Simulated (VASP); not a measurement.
Here is the system:

```yaml
crystal:
  lattice:
    - [0.00000, 2.65681, 2.57034]
    - [2.54963, 0.00000, 2.57034]
    - [2.54963, 2.65681, 0.00000]
  atoms:
    - { symbol: Mg, position: [0.00000, 0.00000, 0.00000] }
    - { symbol: S, position: [0.49422, 0.50578, 0.50578] }
```

Computed with PBE GGA, VASP's PBE PAW potentials (set 64) (plane waves; VASP). Numerical set-up: 400 eV cut-off, 8×8×8 Γ-centred mesh, Gaussian smearing of 0.050 eV, potentials Mg S.

Question: What does the run give for the energy per atom (σ→0), pressure, largest force?

Answer: 
| Property | Result |
|---|---|
| energy per atom (σ→0) | -4.243 eV/atom |
| pressure | 2.06 GPa |
| largest force | 0.120 eV/Å |

The absolute energy has meaning only against runs of the same code, potentials and settings.

The compound is MgS in the rock salt structure. The cell was not relaxed at this level, atoms are displaced from their ideal sites.
